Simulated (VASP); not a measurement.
# BaTcS3 (Pm-3m) in VASP: single point with LDA

Aim: the single point of BaTcS3 with LDA.

All numbers are computed with VASP 6.6.1; they aren't measurements. Logs are shortened: lines on timing, memory, paths and dates and some standing lists are left out, and cuts for length are marked.

### Step 1. The cell of the first run

Symmetry: Pm-3m, No. 221, cubic system. The conventional cell has a = 4.665 Å, b = 4.665 Å, c = 4.665 Å, α = 90.00°, β = 90.00°, γ = 90.00°. Ba (site symmetry m-3m) has 12 S at 3.30 Å and 8 Tc at 4.04 Å within 4.3 Å. Tc (site symmetry m-3m) has 6 S at 2.33 Å within 3.1 Å. Within 3.1 Å of S (site symmetry 4/mmm) lie 2 Tc at 2.33 Å.

### Step 2. Single point, LDA

The input, INCAR:

```
ALGO = Normal
EDIFF = 1E-6
ENCUT = 520
ISIF = 2
ISMEAR = 0
LASPH = True
LCHARG = False
LREAL = False
LWAVE = False
NBANDS = 28
NELM = 100
PREC = Accurate
SIGMA = 0.08
```

The input, KPOINTS:

```
k-points
0
Gamma
  6 6 6
```

The input, POSCAR:

```
BaTcS3
1.0
    0.0000000000     -4.6649034400      0.0000000000
    0.0000000000      0.0000000000      4.6649034400
   -4.6649034400      0.0000000000      0.0000000000
Ba Tc S
1 1 3
Direct
    0.0000000000      0.0000000000      0.0000000000
    0.5000000000      0.5000000000      0.5000000000
    0.5000000000      0.5000000000      0.0000000000
    0.5000000000      0.0000000000      0.5000000000
    0.0000000000      0.5000000000      0.5000000000
```

Potentials or basis: VASP PAW LDA potentials, release 64 (Ba_sv, Tc_pv, S).

Command:

```bash
cat potpaw_LDA.64/Ba_sv/POTCAR potpaw_LDA.64/Tc_pv/POTCAR potpaw_LDA.64/S/POTCAR > POTCAR
mpirun -np 1 vasp_std > vasp.out
```

OUTCAR:

```text
EDIFF = 1E-6
   ENCUT = 520
   ISIF = 2
   ISMEAR = 0
   LASPH = True
   LREAL = False
   NELM = 100
   PREC = Accurate

 ion  position               nearest neighbor table
   1  0.000  0.000  0.000-   3 3.30   4 3.30   5 3.30   4 3.30   5 3.30   3 3.30   5 3.30   5 3.30
                             3 3.30   4 3.30   4 3.30   3 3.30   2 4.04   2 4.04   2 4.04   2 4.04
   2  0.500  0.500  0.500-   3 2.33   4 2.33   5 2.33   3 2.33   4 2.33   5 2.33   1 4.04   1 4.04
                             1 4.04   1 4.04   1 4.04   1 4.04   1 4.04   1 4.04
   3  0.500  0.500  0.000-   2 2.33   2 2.33   1 3.30   1 3.30   1 3.30   1 3.30
   4  0.500  0.000  0.500-   2 2.33   2 2.33   1 3.30   1 3.30   1 3.30   1 3.30
   5  0.000  0.500  0.500-   2 2.33   2 2.33   1 3.30   1 3.30   1 3.30   1 3.30

  LATTYP: Found a simple cubic cell.
 ALAT       =     4.6649034400

  Lattice vectors:

 A1 = (   0.0000000000,  -4.6649034400,   0.0000000000)
 A2 = (   0.0000000000,   0.0000000000,   4.6649034400)
 A3 = (  -4.6649034400,   0.0000000000,   0.0000000000)

Analysis of symmetry for initial positions (statically):
=====================================================================
 Subroutine PRICEL returns:
 Original cell was already a primitive cell.

 Routine SETGRP: Setting up the symmetry group for a
 simple cubic supercell.

 Subroutine GETGRP returns: Found 48 space group operations
 (whereof 48 operations were pure point group operations)
 out of a pool of 48 trial point group operations.

The static configuration has the point symmetry O_h .

Analysis of symmetry for dynamics (positions and initial velocities):
=====================================================================
 Subroutine PRICEL returns:
 Original cell was already a primitive cell.

 Routine SETGRP: Setting up the symmetry group for a
 simple cubic supercell.

 Subroutine GETGRP returns: Found 48 space group operations
 (whereof 48 operations were pure point group operations)
 out of a pool of 48 trial point group operations.

The dynamic configuration has the point symmetry O_h .

 Subroutine INISYM returns: Found 48 space group operations
 (whereof 48 operations are pure point group operations),
 and found     1 'primitive' translations

----------------------------------------------------------------------------------------

                                     Primitive cell

  volume of cell :     101.5145

[... 89 lines left out ...]
   EDIFF  = 0.1E-05   stopping-criterion for ELM
   LREAL  =      F    real-space projection
   EDIFFG = 0.1E-04   stopping-criterion for IOM
   NSW    =      0    number of steps for IOM
   IBRION =     -1    ionic relax: 0-MD 1-quasi-New 2-CG
   NFREE  =      0    steps in history (QN), initial steepest desc. (CG)
   ISIF   =      2    stress and relaxation
   ISYM   =      2    0-nonsym 1-usesym 2-fastsym
   POTIM  = 0.5000    time-step for ionic-motion
   TEBEG  =    0.0;   TEEND  =   0.0 temperature during run
   PSTRESS=    0.0 pullay stress
   NELECT =      41.0000    total number of electrons
   NUPDOWN=      -1.0000    fix difference up-down
   EMIN   =  10.00;   EMAX   =-10.00  energy-range for DOS
   EFERMI =   0.00;   METHOD = LEGACY
   ISMEAR =     0;   SIGMA  =   0.08  broadening in eV -4-tet -1-fermi 0-gaus
   EFERMI_NEDOS =   21; number of points for ismear=-14 and -15
   IALGO  =     38    algorithm
   IMIX   =      4    mixing-type and parameters
     AMIX     =   0.40;   BMIX     =  1.00
     AMIX_MAG =   1.60;   BMIX_MAG =  1.00
  volume/ion in A,a.u.               =      20.30       137.01
  Fermi-wavevector in a.u.,A,eV,Ry     =   1.210115  2.286787 19.924090  1.464379
  Thomas-Fermi vector in A             =   2.345672
   LORBIT       =      0    0 simple, 1 ext, 2 COOP (PROOUT), +10 PAW based schemes
   GGA     = CA    functional components
   LHFCALC =     F    Hartree Fock is set to
   AEXX    =    0.0000 exact exchange contribution
   IVDW    =     0    specifies the selected vdW correction
   LEPSILON=     F    determine dielectric tensor
   LRPA    =     F    only Hartree local field effects (RPA)
 non-spin polarized calculation
 Gauss-broadening in eV      SIGMA  =   0.08
  energy-cutoff  :      520.00
  volume of cell :      101.51
 maximum number of plane-waves:      2800
 NGX is ok and might be reduce to    36
   NGX = 17   NGY = 17   NGZ = 17

 number of electron      40.9999997 magnetization

 Free energy of the ion-electron system (eV)
  ---------------------------------------------------
  ext. energy  EPLUGINS =         0.00000000
  ---------------------------------------------------
  free energy    TOTEN  =       -32.82907376 eV

  energy without entropy =      -32.80145123  energy(sigma->0) =      -32.81526249

 E-fermi :   6.0433     XC(G=0): -10.7940

 val. band max:        6.0224613226   @ k =   0.5000   0.3333   0.1667
 cond. band min:       6.0480679338   @ k =   0.3333   0.3333   0.0000
 fundamental gap:      0.0256066112
 Fermi energy:         6.0433412883

 k-point     1 :       0.0000    0.0000    0.0000
  band No.  band energies     occupation
      1     -33.5492      2.00000
      2     -33.5492      2.00000
      3     -33.5492      2.00000
      4     -21.0939      2.00000
      5      -8.0588      2.00000
      6      -6.5062      2.00000
[... 609 lines left out ...]
     27      11.3831      0.00000
     28      11.3831      0.00000

------------------------ aborting loop because EDIFF is reached ----------------------------------------

  FORCE on cell =-STRESS in cart. coord.  units (eV):
  Direction    XX          YY          ZZ          XY          YZ          ZX
  --------------------------------------------------------------------------------------
  -------------------------------------------------------------------------------------
  Total        0.3845638      0.3845638      0.3845638      0.0000000     -0.0000000      0.0000000
  in kB        6.0694735      6.0694735      6.0694735      0.0000000     -0.0000000      0.0000000
  external PRESSURE =       6.0694735 kB  Pullay stress =       0.0000000 kB

 VOLUME and BASIS-vectors are now :
 -----------------------------------------------------------------------------
  energy-cutoff  :      520.00
  volume of cell :      101.51
      direct lattice vectors                 reciprocal lattice vectors
     0.000000000 -4.664903440  0.000000000     0.000000000 -0.214366709  0.000000000
     0.000000000  0.000000000  4.664903440     0.000000000  0.000000000  0.214366709
    -4.664903440  0.000000000  0.000000000    -0.214366709  0.000000000  0.000000000

 POSITION                                       TOTAL-FORCE (eV/Angst)
 -----------------------------------------------------------------------------------
      0.00000      0.00000      0.00000         0.000000      0.000000      0.000000
     -2.33245     -2.33245      2.33245         0.000000      0.000000      0.000000
      0.00000     -2.33245      2.33245         0.000000      0.000000      0.000000
     -2.33245     -2.33245      0.00000         0.000000      0.000000      0.000000
     -2.33245      0.00000      2.33245         0.000000      0.000000      0.000000
 -----------------------------------------------------------------------------------
    total drift:                               -0.000000     -0.000000      0.000000

  FREE ENERGIE OF THE ION-ELECTRON SYSTEM (eV)
  ---------------------------------------------------
  free  energy   TOTEN  =       -32.8290737597 eV

  energy  without entropy=      -32.8014512262  energy(sigma->0) =      -32.81526249
```

OSZICAR:

```text
N       E                     dE             d eps       ncg     rms          rms(c)
DAV:   1     0.327436634609E+03    0.32744E+03   -0.20565E+04  1120   0.134E+03
DAV:   2    -0.167496652917E+02   -0.34419E+03   -0.33630E+03  1320   0.303E+02
DAV:   3    -0.350665295375E+02   -0.18317E+02   -0.18076E+02  1444   0.726E+01
DAV:   4    -0.355337919368E+02   -0.46726E+00   -0.46418E+00  1600   0.108E+01
DAV:   5    -0.355402600561E+02   -0.64681E-02   -0.64638E-02  1520   0.114E+00    0.206E+01
DAV:   6    -0.341825345992E+02    0.13577E+01   -0.31060E+01  1236   0.272E+01    0.124E+01
DAV:   7    -0.330245704324E+02    0.11580E+01   -0.15613E+01  1272   0.204E+01    0.812E+00
DAV:   8    -0.328319519436E+02    0.19262E+00   -0.10274E+00  1244   0.608E+00    0.110E+00
DAV:   9    -0.328319208956E+02    0.31048E-04   -0.32539E-02  1412   0.914E-01    0.526E-01
DAV:  10    -0.328290543240E+02    0.28666E-02   -0.10573E-02  1296   0.587E-01    0.255E-01
DAV:  11    -0.328291401772E+02   -0.85853E-04   -0.12037E-03  1424   0.185E-01    0.103E-01
DAV:  12    -0.328290869537E+02    0.53223E-04   -0.99826E-05  1328   0.563E-02    0.357E-02
DAV:  13    -0.328290733388E+02    0.13615E-04   -0.91254E-05  1288   0.496E-02    0.129E-02
DAV:  14    -0.328290737597E+02   -0.42090E-06   -0.33201E-06  1288   0.101E-02
   1 F= -.32829074E+02 E0= -.32815262E+02  d E =-.276225E-01
```

stdout:

```text
POSCAR found type information on POSCAR BaTcS
 POSCAR found :  3 types and       5 ions
 scaLAPACK will be used
 LDA part: xc-table for (Slater(with rela. corr.)+CA(PZ))
 , standard interpolation
 POSCAR, INCAR and KPOINTS ok, starting setup
 FFT: planning ... GRIDC
 FFT: planning ... GRID_SOFT
 FFT: planning ... GRID
 WAVECAR not read
 entering main loop
```

Wall time 49 s (1 thread of AMD EPYC 7R43 (Zen 3), shared host); peak memory 0.17 GiB.

What came out:

```yaml
Free_energy: -32.8291 eV
Pressure: 0.6 GPa
```

Caveat: spin-orbit coupling is left out, which moves the levels of the heavy elements.
